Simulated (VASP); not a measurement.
# Ta3Ru (Im-3m) in VASP: a series of runs

Runs on Ta3Ru. Level: PBE. Tasks: single point, relaxation of cell and atoms.

All numbers are computed with VASP 6.6.1; they aren't measurements. Logs are shortened: lines on timing, memory, paths and dates and some standing lists are left out, and cuts for length are marked.

## 1. The cell of the first run

It takes space group Im-3m (No. 229, cubic). Conventional cell: a = 5.361 Å, b = 5.361 Å, c = 5.361 Å, α = 90.00°, β = 90.00°, γ = 90.00°. Within 3.5 Å of Ta (site symmetry 4/mmm) lie 4 Ta at 2.68 Å and 2 Ru at 2.68 Å. Within 3.5 Å of Ru (site symmetry m-3m) lie 6 Ta at 2.68 Å.

The cell was generated, and may not be a known phase.

## 2. Single point, PBE

File INCAR:

```
PREC = Accurate
ENCUT = 500
EDIFF = 1E-6
ISMEAR = 0
SIGMA = 0.1
LREAL = F
LASPH = T
NELM = 120
ALGO = Normal
ISIF = 2
LWAVE = F
LCHARG = F
GGA = PE
NBANDS = 32
GGA_COMPAT = F
```

File KPOINTS:

```
Automatic mesh
0
Gamma
  4 4 4
```

File POSCAR:

```
Ta3Ru
1.0
   -2.6805254400      2.6805254400      2.6805254400
    2.6805254400     -2.6805254400      2.6805254400
    2.6805254400      2.6805254400     -2.6805254400
Ta Ru
3 1
Direct
    0.0000000000      0.5000000000      0.5000000000
    0.5000000000      0.0000000000      0.5000000000
    0.5000000000      0.5000000000      0.0000000000
    0.0000000000      0.0000000000      0.0000000000
```

Potentials or basis: VASP PAW PBE potentials, release 64 (Ta_pv, Ru_pv).

Started as:

```console
cat potpaw_PBE.64/Ta_pv/POTCAR potpaw_PBE.64/Ru_pv/POTCAR > POTCAR
mpirun -np 1 vasp_std > vasp.out
```

OUTCAR:

```text
PREC = Accurate
   ENCUT = 500
   EDIFF = 1E-6
   ISMEAR = 0
   LREAL = F
   LASPH = T
   NELM = 120
   ISIF = 2
   GGA = PE

 ion  position               nearest neighbor table
   1  0.000  0.500  0.500-   2 2.68   3 2.68   4 2.68   4 2.68   3 2.68   2 2.68
   2  0.500  0.000  0.500-   1 2.68   3 2.68   4 2.68   3 2.68   4 2.68   1 2.68
   3  0.500  0.500  0.000-   1 2.68   2 2.68   4 2.68   2 2.68   1 2.68   4 2.68
   4  0.000  0.000  0.000-   1 2.68   2 2.68   3 2.68   1 2.68   2 2.68   3 2.68

  LATTYP: Found a body centered cubic cell.
 ALAT       =     5.3610508800

  Lattice vectors:

 A1 = (  -2.6805254400,   2.6805254400,   2.6805254400)
 A2 = (   2.6805254400,  -2.6805254400,   2.6805254400)
 A3 = (   2.6805254400,   2.6805254400,  -2.6805254400)

Analysis of symmetry for initial positions (statically):
=====================================================================
 Subroutine PRICEL returns:
 Original cell was already a primitive cell.

 Routine SETGRP: Setting up the symmetry group for a
 body centered cubic supercell.

 Subroutine GETGRP returns: Found 48 space group operations
 (whereof 48 operations were pure point group operations)
 out of a pool of 48 trial point group operations.

The static configuration has the point symmetry O_h .

Analysis of symmetry for dynamics (positions and initial velocities):
=====================================================================
 Subroutine PRICEL returns:
 Original cell was already a primitive cell.

 Routine SETGRP: Setting up the symmetry group for a
 body centered cubic supercell.

 Subroutine GETGRP returns: Found 48 space group operations
 (whereof 48 operations were pure point group operations)
 out of a pool of 48 trial point group operations.

The dynamic configuration has the point symmetry O_h .

 Subroutine INISYM returns: Found 48 space group operations
 (whereof 48 operations are pure point group operations),
 and found     1 'primitive' translations

----------------------------------------------------------------------------------------

                                     Primitive cell

  volume of cell :      77.0406

  direct lattice vectors                    reciprocal lattice vectors
    -2.680525440  2.680525440  2.680525440     0.000000000  0.186530593  0.186530593
     2.680525440 -2.680525440  2.680525440     0.186530593  0.000000000  0.186530593
     2.680525440  2.680525440 -2.680525440     0.186530593  0.186530593  0.000000000

  length of vectors
     4.642806253  4.642806253  4.642806253     0.263794094  0.263794094  0.263794094

  position of ions in fractional coordinates (direct lattice)
     0.000000000  0.500000000  0.500000000
     0.500000000  0.000000000  0.500000000
     0.500000000  0.500000000  0.000000000
     0.000000000  0.000000000  0.000000000

  ion indices of the primitive-cell ions
   primitive index   ion index
                 1           1
                 2           2
                 3           3
                 4           4

----------------------------------------------------------------------------------------

 KPOINTS: Automatic mesh

Automatic generation of k-mesh.
 Grid dimensions read from file:
 generate k-points for:    4    4    4

 Generating k-lattice:

  Cartesian coordinates                     Fractional coordinates (reciprocal lattice)
     0.000000000  0.046632648  0.046632648     0.250000000  0.000000000  0.000000000
     0.046632648  0.000000000  0.046632648     0.000000000  0.250000000  0.000000000
     0.046632648  0.046632648  0.000000000     0.000000000  0.000000000  0.250000000

  Length of vectors
     0.065948524  0.065948524  0.065948524

  Shift w.r.t. Gamma in fractional coordinates (k-lattice)
     0.000000000  0.000000000  0.000000000

 Subroutine IBZKPT returns following result:
 ===========================================

 Found      8 irreducible k-points:

 Following reciprocal coordinates:
            Coordinates               Weight
  0.000000  0.000000  0.000000      1.000000
  0.250000  0.000000  0.000000     12.000000
  0.500000  0.000000  0.000000      6.000000
  0.250000  0.250000  0.000000     24.000000
  0.250000  0.250000  0.250000      2.000000
 -0.250000  0.250000  0.250000      6.000000
  0.500000  0.500000  0.250000     12.000000
  0.500000  0.500000  0.500000      1.000000
   k-points           NKPTS =      8   k-points in BZ     NKDIM =      8   number of bands    NBANDS=     32
   number of dos      NEDOS =    301   number of ions     NIONS =      4
   total plane-waves  NPLWV =  46656
   dimension x,y,z NGX =    36 NGY =   36 NGZ =   36
   dimension x,y,z NGXF=    72 NGYF=   72 NGZF=   72
   ions per type =               3   1
   NGX,Y,Z   is equivalent  to a cutoff of  12.89, 12.89, 12.89 a.u.
   NGXF,Y,Z  is equivalent  to a cutoff of  25.78, 25.78, 25.78 a.u.
 SYSTEM =  unknown system
   PREC   = accura    normal or accurate (medium, high low for compatibility)
   ISTART =      0    job   : 0-new  1-cont  2-samecut
   ICHARG =      2    charge: 1-file 2-atom 10-const
   ISPIN  =      1    spin polarized calculation?
   LNONCOLLINEAR =      F non collinear calculations
   LSORBIT =      F    spin-orbit coupling
   LASPH  =      T    aspherical Exc in radial PAW
   ENCUT  =  500.0 eV  36.75 Ry    6.06 a.u.   8.46  8.46  8.46*2*pi/ulx,y,z
   NELM   =    120;   NELMIN=  2; NELMDL= -5     # of ELM steps
   EDIFF  = 0.1E-05   stopping-criterion for ELM
   LREAL  =      F    real-space projection
   EDIFFG = 0.1E-04   stopping-criterion for IOM
   NSW    =      0    number of steps for IOM
   IBRION =     -1    ionic relax: 0-MD 1-quasi-New 2-CG
   NFREE  =      0    steps in history (QN), initial steepest desc. (CG)
   ISIF   =      2    stress and relaxation
   ISYM   =      2    0-nonsym 1-usesym 2-fastsym
   POTIM  = 0.5000    time-step for ionic-motion
   TEBEG  =    0.0;   TEEND  =   0.0 temperature during run
   PSTRESS=    0.0 pullay stress
   NELECT =      47.0000    total number of electrons
   NUPDOWN=      -1.0000    fix difference up-down
   EMIN   =  10.00;   EMAX   =-10.00  energy-range for DOS
   EFERMI =   0.00;   METHOD = LEGACY
   ISMEAR =     0;   SIGMA  =   0.10  broadening in eV -4-tet -1-fermi 0-gaus
   EFERMI_NEDOS =   21; number of points for ismear=-14 and -15
   IALGO  =     38    algorithm
   IMIX   =      4    mixing-type and parameters
     AMIX     =   0.40;   BMIX     =  1.00
     AMIX_MAG =   1.60;   BMIX_MAG =  1.00
  volume/ion in A,a.u.               =      19.26       129.97
  Fermi-wavevector in a.u.,A,eV,Ry     =   1.388463  2.623814 26.229698  1.927828
  Thomas-Fermi vector in A             =   2.512586
   LORBIT       =      0    0 simple, 1 ext, 2 COOP (PROOUT), +10 PAW based schemes
   GGA     = PE    functional components
   LHFCALC =     F    Hartree Fock is set to
   AEXX    =    0.0000 exact exchange contribution
   IVDW    =     0    specifies the selected vdW correction
   LEPSILON=     F    determine dielectric tensor
   LRPA    =     F    only Hartree local field effects (RPA)
 non-spin polarized calculation
 Gauss-broadening in eV      SIGMA  =   0.10
  energy-cutoff  :      500.00
  volume of cell :       77.04
 maximum number of plane-waves:      1974
 NGX is ok and might be reduce to    36
   NGX = 17   NGY = 17   NGZ = 17

 number of electron      47.0000003 magnetization

 Free energy of the ion-electron system (eV)
  ---------------------------------------------------
  ext. energy  EPLUGINS =         0.00000000
  ---------------------------------------------------
  free energy    TOTEN  =       -41.06476323 eV

  energy without entropy =      -41.02248271  energy(sigma->0) =      -41.04362297

 E-fermi :   5.9953     XC(G=0): -12.1141

 val. band max:        5.9655310244   @ k =   0.2500   0.0000   0.0000
 cond. band min:       6.0217828227   @ k =   0.2500   0.2500   0.0000
 fundamental gap:      0.0562517983
 Fermi energy:         5.9952902349

 k-point     1 :       0.0000    0.0000    0.0000
  band No.  band energies     occupation
      1     -36.3930      2.00000
      2     -36.3930      2.00000
      3     -36.3930      2.00000
      4     -29.0544      2.00000
      5     -29.0544      2.00000
      6     -29.0544      2.00000
[... 24 lines left out ...]
     31      11.3472      0.00000
     32      11.3472      0.00000

 k-point     2 :       0.2500    0.0000    0.0000
  band No.  band energies     occupation
      1     -36.3933      2.00000
      2     -36.3863      2.00000
      3     -36.3858      2.00000
      4     -29.0573      2.00000
      5     -28.8761      2.00000
      6     -28.8658      2.00000
[... 24 lines left out ...]
     31      10.2521      0.00000
     32      10.3337      0.00000

 k-point     3 :       0.5000    0.0000    0.0000
  band No.  band energies     occupation
      1     -36.3935      2.00000
      2     -36.3796      2.00000
      3     -36.3786      2.00000
      4     -29.0603      2.00000
      5     -28.4823      2.00000
      6     -28.4380      2.00000
[... 24 lines left out ...]
     31       8.2566      0.00000
     32       8.8837      0.00000

 k-point     4 :       0.2500    0.2500    0.0000
  band No.  band energies     occupation
      1     -36.3863      2.00000
      2     -36.3863      2.00000
      3     -36.3791      2.00000
      4     -28.8824      2.00000
      5     -28.8730      2.00000
      6     -28.4625      2.00000
[... 24 lines left out ...]
     31       9.0373      0.00000
     32       9.4460      0.00000

 k-point     5 :       0.2500    0.2500    0.2500
  band No.  band energies     occupation
      1     -36.3790      2.00000
      2     -36.3790      2.00000
      3     -36.3790      2.00000
      4     -28.4266      2.00000
      5     -28.4266      2.00000
      6     -28.4266      2.00000
[... 24 lines left out ...]
     31       7.9491      0.00000
     32       7.9491      0.00000

 k-point     6 :      -0.2500    0.2500    0.2500
  band No.  band energies     occupation
      1     -36.3936      2.00000
      2     -36.3936      2.00000
      3     -36.3792      2.00000
      4     -29.0650      2.00000
      5     -29.0650      2.00000
      6     -28.4932      2.00000
[... 24 lines left out ...]
     31       9.9085      0.00000
     32      10.1515      0.00000

 k-point     7 :       0.5000    0.5000    0.2500
  band No.  band energies     occupation
      1     -36.3940      2.00000
      2     -36.3871      2.00000
      3     -36.3866      2.00000
      4     -29.0726      2.00000
      5     -28.9010      2.00000
      6     -28.8914      2.00000
[... 24 lines left out ...]
     31      10.1173      0.00000
     32      10.3110      0.00000

 k-point     8 :       0.5000    0.5000    0.5000
  band No.  band energies     occupation
      1     -36.3946      2.00000
      2     -36.3946      2.00000
      3     -36.3946      2.00000
      4     -29.0846      2.00000
      5     -29.0846      2.00000
      6     -29.0846      2.00000
[... 24 lines left out ...]
     31      11.5360      0.00000
     32      11.5360      0.00000

------------------------ aborting loop because EDIFF is reached ----------------------------------------

  FORCE on cell =-STRESS in cart. coord.  units (eV):
  Direction    XX          YY          ZZ          XY          YZ          ZX
  --------------------------------------------------------------------------------------
  -------------------------------------------------------------------------------------
  Total       -0.7449329     -0.7449329     -0.7449329      0.0000000      0.0000000     -0.0000000
  in kB      -15.4920173    -15.4920173    -15.4920173      0.0000000      0.0000000     -0.0000000
  external PRESSURE =     -15.4920173 kB  Pullay stress =       0.0000000 kB

 VOLUME and BASIS-vectors are now :
 -----------------------------------------------------------------------------
  energy-cutoff  :      500.00
  volume of cell :       77.04
      direct lattice vectors                 reciprocal lattice vectors
    -2.680525440  2.680525440  2.680525440     0.000000000  0.186530593  0.186530593
     2.680525440 -2.680525440  2.680525440     0.186530593  0.000000000  0.186530593
     2.680525440  2.680525440 -2.680525440     0.186530593  0.186530593  0.000000000

 POSITION                                       TOTAL-FORCE (eV/Angst)
 -----------------------------------------------------------------------------------
      2.68053      0.00000      0.00000        -0.000000      0.000000     -0.000000
      0.00000      2.68053      0.00000         0.000000     -0.000000      0.000000
      0.00000      0.00000      2.68053        -0.000000     -0.000000     -0.000000
      0.00000      0.00000      0.00000        -0.000000     -0.000000      0.000000
 -----------------------------------------------------------------------------------
    total drift:                                0.000000      0.000000     -0.000000

  FREE ENERGIE OF THE ION-ELECTRON SYSTEM (eV)
  ---------------------------------------------------
  free  energy   TOTEN  =       -41.0647632300 eV

  energy  without entropy=      -41.0224827059  energy(sigma->0) =      -41.04362297
```

Run time: 30 s. Hardware: 1 thread of Intel Xeon 8481C, shared host; peak memory 0.21 GiB.

What came out:

| Property | Result |
| --- | --- |
| Free energy | -41.0648 eV |
| Pressure | -1.5 GPa |
| Band gap on the k mesh | zero (an odd number of electrons rules out a gap without spin polarisation) |

Caveat: the k points lie up to 0.41 Å⁻¹ apart, too coarse for converged energies and pressures of a metal; spin-orbit coupling is left out, which moves the levels of the heavy elements.

(Part 1 of 2 ends here.)

The gap in the log of VASP goes by the Fermi energy; the results here count the filled bands.